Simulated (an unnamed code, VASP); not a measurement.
# Bi: VASP beside the unnamed code

One calculation is typed for both programs; each brings its own data sets. How far apart do they land? The cell is taken from a series of runs on this material, whose earlier steps may have relaxed, scaled, displaced or heated it; both programs get it as it stands.

Method: plane waves, with VASP 6.6.1 beside it; LDA, in the unnamed code.

### 1. The structure

The cell holds 2 atoms: 2 Bi. Cell: a = 4.206 Å, b = 4.206 Å, c = 27.260 Å, α = 90.0°, β = 90.0°, γ = 120.0°. Vacuum lies along c.

### 2. The unnamed code: zone-centre phonons, LDA

The unnamed code runs on its default PAW (the set named soft_2) files.

Second derivatives magnify differences that forces hide, and they need a tight electronic threshold.

input.yaml

```yaml
crystal:
  lattice:
    - [4.206414279, 0.0, 0.0]
    - [-2.1032071395, 3.6428616244, 0.0]
    - [0.0, 0.0, 27.26]
  atoms:
    - { symbol: Bi, position: [0.3333333333, 0.6666666667, 0.3983056464] }
    - { symbol: Bi, position: [0.6666666667, 0.3333333333, 0.3353700689] }
  periodic: [true, true, false]
kpoints:
  mp_grid: { grid: [9, 9, 1] }
hamiltonian:
  xc: lda
scf:
  occupations: { method: fixed }
output:
  eigenvalues: true
phonons:
  method: dfpt
  dielectric: true
  raman: true
```

Started as:

```bash
dft run input.yaml --threads 8 --pin off --max-ram 14336MiB --backend cpu --events-out ev --progress --plain --runs-dir out
```

Numbers of over 12 decimals in the logs are rounded to 6 here.

Output:

```text
Warning: phonons.dielectric: true without phonons.rigid_motions: the static dielectric tensor ε⁰ will be withheld (ε∞, Z* and the rows of modes are given); for a crystal or a slab, whose only rigid motions are the translations, set phonons.rigid_motions: translations
Warning: crystal.symmetry: narrowed to the stabiliser of the run's FFT grids — unitary ops 12 → 6. A phonons.method: dfpt run fills in the rows of the dynamical matrix that it does not solve by its symmetry operations, which is exact only for operations that map its FFT grids onto themselves: filled in by any other, the frequencies could depend on the order in which like atoms are typed, or, by more than the grids' own error, on where the crystal sits among the grids' points. Excluded: 6 operations. The run can therefore solve more perturbations, solve them on more k-points, or both, and cost more. [rest of the remark cut]
Engine: dft, aarch64-unknown-linux-gnu
Pseudopotentials: kind: paw
Pseudopotential: Bi, paw, valence charge 15, recommended cutoff 420 eV (normal), Bi.paw
Functional definition: SPW92
  exchange = slater_x
  correlation = pw_c
Crystal: 2 atoms, lattice volume = 417.715 Å³
Basis set: ecut = 420 eV, 8041 PW (Γ), exchange–correlation on 60×60×384 points (8 copies of the dense FFT grid, shifted against one another)
Bands: 19, of which v1, the nominal top of the filled ones, is band 15 counted from 1 (14 counted from 0)
Symmetry: 12 space group operations
k-points: 25 of 81 (irreducible under 2 space group operations, time reversal used)
Non-local potential: Bi, projectors of the file, l = 0: 2, l = 1: 2, l = 2: 2, l = 3: 2
PAW form: soft (Blöchl's): semilocal exchange-correlation on the pseudo side does not see the compensation charge
PAW frozen core: Bi, regenerated for the run's functional, and the local potential with it (the file was generated under x = pbe(κ = 0.804, μ = 0.219515), c = pbe(β = 0.066725))
PAW one-centre angular grid: Bi, 590 points (default); XC on 64 Gauss nodes
Initial density: superposition of atomic densities (neutral atoms: chi_scale 0, normalization atom), corrected by the library's trained network
Initial wavefunctions: pseudopotential atomic-orbital guess
Functional: x = slater, c = lda
SCF iter   1: F=—  HF=-24171.186796 eV  |F-HF|=—  |Δ(HF+E_count)|=         —  Δρ=1.28e-3  dr2=4.79e-3  ethr=1.77e-3  ⟨swp⟩=8.4  Hψ=2755  notcnv=0  defer=46
preconditioner: auto → Resta (q_TF=auto, 1.759 Å⁻¹)  ε∞=1.6  [insulator: Δε(μ)=0.589 eV  Ē_g=6.870 eV  n_scr=32 (ndim 8)  ℏωp=5.2 eV  f_vac=0.772  ε∞_Penn≈1.6  vacuum switching on, ρ_ref=3.4e-3 e/Å³]
SCF iter   2: F=—  HF=-24171.188401 eV  |F-HF|=—  |Δ(HF+E_count)|=   1.61e-3  Δρ=5.32e-4  dr2=8.32e-4  ethr=1.60e-5  ⟨swp⟩=5.0  Hψ=1347  notcnv=0  defer=48
SCF iter   3: F=—  HF=-24171.190088 eV  |F-HF|=—  |Δ(HF+E_count)|=   1.69e-3  Δρ=1.00e-4  dr2=4.46e-5  ethr=2.77e-6  ⟨swp⟩=3.4  Hψ=731  notcnv=0  defer=48
SCF iter   4: F=—  HF=-24171.190157 eV  |F-HF|=—  |Δ(HF+E_count)|=   6.89e-5  Δρ=1.46e-5  dr2=1.17e-6  ethr=1.49e-7  ⟨swp⟩=3.0  Hψ=988  notcnv=0  defer=46
SCF iter   5: F=—  HF=-24171.190060 eV  |F-HF|=—  |Δ(HF+E_count)|=   9.72e-5  Δρ=3.77e-6  dr2=5.64e-8  ethr=3.89e-9  ⟨swp⟩=3.0  Hψ=1002  notcnv=0  defer=45
SCF iter   6: F=—  HF=-24171.190060 eV  |F-HF|=—  |Δ(HF+E_count)|=   2.10e-7  Δρ=1.45e-6  dr2=1.51e-8  ethr=1.88e-10  ⟨swp⟩=3.3  Hψ=1075  notcnv=0  defer=45
SCF iter   7: F=—  HF=-24171.190060 eV  |F-HF|=—  |Δ(HF+E_count)|=   1.34e-9  Δρ=2.24e-7  dr2=2.71e-10  ethr=5.04e-11  ⟨swp⟩=2.5  Hψ=915  notcnv=0  defer=45
SCF iter   8: F=-24171.190060 eV  HF=-24171.190060 eV  |F-HF|=5.46e-11  |Δ(HF+E_count)|=   1.18e-9  Δρ=3.54e-8  dr2=6.99e-12  ethr=1.00e-12  ⟨swp⟩=26.7  Hψ=5478  notcnv=0
SCF 1 converged in 8 iterations: F = -24171.190060 eV  dr2 = 6.99e-12
  greatest PAW one-centre occupation: 0.988 electrons in one spin orbital (limit 2), on the Bi atom at site 1 (counted from 0), in its partial waves of l = 2
NSCF: frozen V_eff on 2 k-points
DFPT response loops at Γ: preconditioner auto → none (the input reference at scf.mixing.eps_inf says where Resta's filter doesn't serve); β = 0.50; Broyden in place of MSR1
── the response to a field inside a basis, on 14×14×2 k-points: an SCF that follows is theirs, and a resumed run solves both again ──
Bands: 16, of which v1, the nominal top of the filled ones, is band 15 counted from 1 (14 counted from 0)
k-points: 105
Initial density: handed on by an earlier stage of this run
Initial wavefunctions: pseudopotential atomic-orbital guess (no wavefunctions were taken with the density)
Eigensolver: Dense (105 Hₖ)
SCF iter   1: F=—  HF=-24171.192055 eV  |F-HF|=—  |Δ(HF+E_count)|=         —  Δρ=7.51e-5  dr2=3.15e-5  ethr=1.00e-1
preconditioner: auto → Resta (q_TF=auto, 1.759 Å⁻¹)  ε∞=2.0  [insulator: Δε(μ)=0.597 eV  Ē_g=5.258 eV  n_scr=32 (ndim 8)  ℏωp=5.2 eV  f_vac=0.771  ε∞_Penn≈2.0  vacuum switching on, ρ_ref=2.0e-3 e/Å³]
SCF iter   2: F=—  HF=-24171.192048 eV  |F-HF|=—  |Δ(HF+E_count)|=   7.27e-6  Δρ=3.69e-5  dr2=6.65e-6  ethr=1.05e-7
SCF iter   3: F=—  HF=-24171.192046 eV  |F-HF|=—  |Δ(HF+E_count)|=   1.16e-6  Δρ=4.85e-6  dr2=1.08e-7  ethr=2.22e-8
SCF iter   4: F=—  HF=-24171.192046 eV  |F-HF|=—  |Δ(HF+E_count)|=   4.50e-8  Δρ=1.09e-6  dr2=9.05e-9  ethr=3.60e-10
SCF iter   5: F=—  HF=-24171.192046 eV  |F-HF|=—  |Δ(HF+E_count)|=   8.12e-9  Δρ=2.72e-7  dr2=5.80e-10  ethr=3.02e-11
SCF iter   6: F=-24171.192046 eV  HF=-24171.192046 eV  |F-HF|=2.91e-10  |Δ(HF+E_count)|=   1.50e-9  Δρ=9.68e-8  dr2=5.87e-11  ethr=1.93e-12
SCF 1 converged in 6 iterations: F = -24171.192046 eV  dr2 = 5.87e-11
  greatest PAW one-centre occupation: 0.988 electrons in one spin orbital (limit 2), on the Bi atom at site 0 (counted from 0), in its partial waves of l = 2
DFPT response loops at Γ: mixed as the last ones told, above
DFPT response loops at Γ: mixed as the last ones told, above
SCF converged after 8 iterations
Free energy (F): -24171.190060 eV
Harris-Foulkes:  -24171.190060 eV  (|F-HF|=5.46e-11)
Internal energy: -24171.190060 eV  (E = F + TS)
E sigma→0 (E₀):  -24171.190060 eV
Fermi energy:    -4.277970 eV
--- Per-component energies (eV) ---
  E_band       = -632.192819
  E_kinetic    = 607.614943
  E_local      = -33248.768806  (includes V_loc(G=0)·N_el)
  E_nonlocal   = 1126.074404
  E_hartree    = 15874.705602
  E_xc         = -300.119693
  E_vxc        = -288.217677  (∫ρ·V_xc dr)
  E_paw        = -20705.979185  (= ΣΔE_a)
  E_vpaw       = -578.305903  (= ΣTr[D̂ρ^β])
  E_aug_tail   = -0.001049  (compensation charges beyond the density's cutoff)
  E_ewald      = 12475.293495
  E_core_change = -0.009770  (= ΣΔE_core)
  E_smearing   = -0.000000  (= −TS)
  E_closure    = -0.000000  (closes the sum)
  Σ components = -24171.190060   (vs F -24171.190060, Δ=0.00e0)
--- Band table (eV; the first three rows and the last of 25) ---
  k-point 0: bands = [... 11 lower, -12.9192, -5.3668, -4.2780, -4.2780, -3.7078, -1.6517, -1.6517, -0.4379]
  k-point 1: bands = [... 11 lower, -12.9499, -5.5368, -5.3135, -4.5666, -2.8589, -2.0179, -1.4191, -0.2637]
  k-point 2: bands = [... 11 lower, -13.0983, -6.7867, -5.2983, -5.1158, -3.4040, -1.4854, -1.1033, 0.0321]
  k-point 24: bands = [... 11 lower, -13.7038, -7.1902, -7.1189, -5.5935, -2.3846, -2.3639, -1.0272, 0.9835]
--- Phonons (Γ-DFPT): 4 representative perturbations + reference, on 25 of 81 k-points (Σ response iterations 16) ---
  ASR residual: 6.748e-4 → 0.000e0 eV/Å²; symmetrization residual: 1.095e-4 eV/Å²
  The last average, over the group as it would stand without the narrowing to the FFT grids, took up to 1.776e-15 eV/Å² of the zone centre's force constants
  ASR residual per site (eV/Å²): 6.75e-4 6.75e-4
  Γ frequencies (cm⁻¹): 0.00 0.00 0.00 118.92 118.92 147.72
  ε∞ (high-frequency dielectric tensor):
        5.298917    -0.000000    -0.000000
       -0.000000     5.298917    -0.000000
       -0.000000    -0.000000     1.173790
  α∞ (the layer's polarisability for a field applied outside it; Å, Gaussian; ε∞ is over the cell's 27.260 Å):
        9.325564    -0.000000    -0.000000
       -0.000000     9.325564    -0.000000
       -0.000000    -0.000000     0.376999
  ε⁰ (static dielectric tensor): not given — the deck does not say what the cell's rigid motions are, and on a molecule in a box or a wire the rigid rotations would enter the sum over the modes at Γ. For a crystal or a slab, whose only rigid motions are the translations, set phonons.rigid_motions: translations.
  Born effective charges Z* (e; rows j = field, columns β = displacement):
    site 0:
         0.00000    0.00000    0.00000
         0.00000    0.00000    0.00000
        -0.00000    0.00000    0.00000
    site 1:
         0.00000   -0.00000    0.00000
        -0.00000    0.00000    0.00000
         0.00000   -0.00000    0.00000
  Z* charge neutrality: 1.044e-2 e pre-enforcement
  solved inside a basis spanned on kpoints, on 14×14×2 k-points transformed towards the longest dipole: ε∞ is read to err by 2.0e-2, Z* by 2.3e-2 e (field_mesh: kpoints solves on kpoints)
  Raman tensors (in the event stream and the table raman_tensors.tsv): an entry may err by 4.2e0 Å², one of the second-order susceptibility by 9.9e-19 pm/V (basis, points and sum rule); their sum over the sites missed zero by 2.842e-14 Å² ahead of its enforcement
  optical modes at Γ without the LO–TO term, one row a degenerate level:
      ω (cm⁻¹)  modes    IR ((D/Å)²/amu)  static Raman (Å⁴/amu)  depolarisation
        118.92      2             0.0000             23531.2199           0.750
        147.72      1             0.0000              6057.1721           0.123
```

It took 4.2 min on 8 threads of Arm Neoverse V2, shared host; peak memory 3.6 GiB.

(Part 1 of 2 ends here.)

[Lines on the potential files, build, host, timing and source positions are cut from VASP's logs without a mark.]

[Logs are printed without paths, hosts, clocks, repeated set-up lines and the standing remarks that a program may print on its own settings, such as how far it seeks lower states.]

[Hosts, paths, dates, database ids (printed as entryN), source tags and the programs' standing remarks are cut or masked in the printed files.]

[VASP runs that did not converge can be left out without a line of their own.]
